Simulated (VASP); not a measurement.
```
CELL_PARAMETERS angstrom
      3.21102     0.00000     0.00000
      0.00000     3.32106     0.00000
      0.00000     0.00000     3.25327
ATOMIC_POSITIONS crystal
  In 0.50000 0.50000 0.50000
  Pd 0.02134 0.00000 0.00000
```

The base run (VASP): PBE GGA, plane waves, VASP's PBE PAW potentials (set 64). Numerical set-up: 400 eV cut-off, 10×10×10 Γ-centred mesh, first-order Methfessel-Paxton smearing of 0.10 eV, potentials In_d Pd.

The base run took about 40 core-seconds. Costs are core time on shared hosts, one run each; read them as rough ratios.

Pressures at a finite cut-off hold a Pulay part. The rows at 400, 520 and 800 eV with the base run's potentials show its effect.

```tsv
setting	cost over the base run	electronic steps	bands	pressure (GPa)
ENCUT = 520, POTCAR In Pd (PBE.64 set)	within a factor of 2	12	10	5.04
base run	reference	12	15	5.25
ENCUT = 520	within a factor of 2	12	15	5.46
ENCUT = 520, POTCAR In_d Pd_pv (PBE.64 set)	within a factor of 2	13	18	5.52
ENCUT = 800	…	12	15	5.52
```

### Question
Some entries are withheld; supply them.

### Answer

- ENCUT = 800, cost over the base run: about 2 times

Left out are runs that failed, have no time on record or changed the cell.

The compound is PdIn in the CsCl type structure. The cell was not relaxed at this level, it is distorted from the ideal structure.
